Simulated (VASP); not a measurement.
Output of a VASP run:

### OSZICAR
```
       N       E                     dE             d eps       ncg     rms          rms(c)
DAV:   1     0.330941193143E+02    0.33094E+02   -0.52491E+03   576   0.882E+02
DAV:   2    -0.402272233010E+02   -0.73321E+02   -0.68236E+02   856   0.148E+02
DAV:   3    -0.456845524684E+02   -0.54573E+01   -0.54376E+01   736   0.470E+01
DAV:   4    -0.457477606471E+02   -0.63208E-01   -0.63192E-01   672   0.613E+00
DAV:   5    -0.457485350035E+02   -0.77436E-03   -0.77432E-03   744   0.691E-01    0.475E+00
DAV:   6    -0.439514566260E+02    0.17971E+01   -0.24601E+00   580   0.888E+00    0.330E+00
DAV:   7    -0.421945252974E+02    0.17569E+01   -0.26043E-01   592   0.418E+00    0.173E+00
DAV:   8    -0.430330388504E+02   -0.83851E+00   -0.11411E+00   640   0.716E+00    0.839E-01
DAV:   9    -0.427327521435E+02    0.30029E+00   -0.17320E-01   576   0.418E+00    0.382E-01
DAV:  10    -0.429989543919E+02   -0.26620E+00   -0.13385E-01   576   0.376E+00    0.971E-02
DAV:  11    -0.428130693693E+02    0.18589E+00   -0.23136E-02   584   0.176E+00    0.166E-01
DAV:  12    -0.428123134512E+02    0.75592E-03   -0.15414E-03   684   0.396E-01    0.173E-01
DAV:  13    -0.428088891581E+02    0.34243E-02   -0.23014E-03   588   0.617E-01    0.944E-02
DAV:  14    -0.428145285836E+02   -0.56394E-02   -0.42153E-03   584   0.760E-01    0.367E-02
DAV:  15    -0.428143817756E+02    0.14681E-03   -0.23496E-04   612   0.158E-01    0.118E-02
DAV:  16    -0.428144078005E+02   -0.26025E-04   -0.16403E-05   676   0.487E-02    0.104E-02
DAV:  17    -0.428145077695E+02   -0.99969E-04   -0.12666E-05   608   0.348E-02    0.992E-03
DAV:  18    -0.428145942767E+02   -0.86507E-04   -0.55937E-05   588   0.829E-02    0.454E-03
DAV:  19    -0.428145983486E+02   -0.40719E-05   -0.13177E-06   572   0.106E-02    0.234E-03
DAV:  20    -0.428146042245E+02   -0.58760E-05   -0.35244E-07   340   0.604E-03    0.240E-03
DAV:  21    -0.428146004028E+02    0.38218E-05   -0.12296E-06   408   0.101E-02    0.495E-04
DAV:  22    -0.428146045208E+02   -0.41181E-05   -0.14521E-07   320   0.331E-03    0.401E-04
DAV:  23    -0.428146037087E+02    0.81208E-06   -0.44752E-08   324   0.192E-03
   1 F= -.42814604E+02 E0= -.42814604E+02  d E =-.428146E+02
```

File OUTCAR:
```
------------------------ aborting loop because EDIFF is reached ----------------------------------------
  FORCE on cell =-STRESS in cart. coord.  units (eV):
  Direction    XX          YY          ZZ          XY          YZ          ZX
  --------------------------------------------------------------------------------------
  Total        0.0064158      0.0064158     -0.0304771      0.0000000      0.0000000      0.0000000
  in kB        0.0981459      0.0981459     -0.4662249      0.0000000      0.0000000      0.0000000
  external PRESSURE =      -0.0899777 kB  Pullay stress =       0.0000000 kB
  volume of cell :      104.73
      direct lattice vectors                 reciprocal lattice vectors
     4.215192721  0.000000000  0.000000000     0.237237077  0.136968885  0.000000000
    -2.107596361  3.650464119  0.000000000     0.000000000  0.273937770  0.000000000
     0.000000000  0.000000000  6.806482590     0.000000000  0.000000000  0.146918763
 POSITION                                       TOTAL-FORCE (eV/Angst)
 -----------------------------------------------------------------------------------
     -0.00000      2.43364      6.79353        -0.000000     -0.000000      0.005424
      2.10760      1.21682      3.39029        -0.000000      0.000000      0.005424
     -0.00000      2.43364      2.56538         0.000000      0.000000     -0.005424
      2.10760      1.21682      5.96862        -0.000000      0.000000     -0.005424
 -----------------------------------------------------------------------------------
    total drift:                               -0.000746      0.000430     -0.012174
  FREE ENERGIE OF THE ION-ELECTRON SYSTEM (eV)
  ---------------------------------------------------
  free  energy   TOTEN  =       -42.8146037087 eV

  energy  without entropy=      -42.8146037087  energy(sigma->0) =      -42.81460371

 reached required accuracy - stopping structural energy minimisation
```
(Selected blocks of OUTCAR.)

POSCAR:
```
MgSe
1
    4.2151927213     0.0000000000     0.0000000000
   -2.1075963606     3.6504641194    -0.0000000000
    0.0000000000    -0.0000000000     6.8064825901
Mg Se
2 2
Direct
  0.3333330000   0.6666670000   0.9980977504
  0.6666670000   0.3333330000   0.4980977504
  0.3333330000   0.6666670000   0.3769022496
  0.6666670000   0.3333330000   0.8769022496
```

Q: Reconstruct the remaining input files.

A: One answer among several that fit: the input of the run itself, r2SCAN meta-GGA, plane waves, VASP's PBE PAW potentials (set 64).

### INCAR
```
ALGO=Normal
EDIFF=1E-6
EDIFFG=-0.01
ENCUT=400
IBRION=2
ISIF=3
ISMEAR=0
LASPH=T
LCHARG=F
LMAXMIX=4
LMIXTAU=T
LREAL=F
LWAVE=F
METAGGA=R2SCAN
NELM=100
NSW=60
PREC=Accurate
SIGMA=0.05
SYSTEM=MgSe
```

File KPOINTS:
```
Automatic mesh
0
Gamma
7 7 4
0 0 0
```

POTCAR, in this order: Mg Se (PBE.64 set). Program: vasp_std.

The structure was generated: MgSe was put into the wurtzite type (P6_3mc), which need not be its known phase. It was relaxed first. The start is the result of an earlier pass.
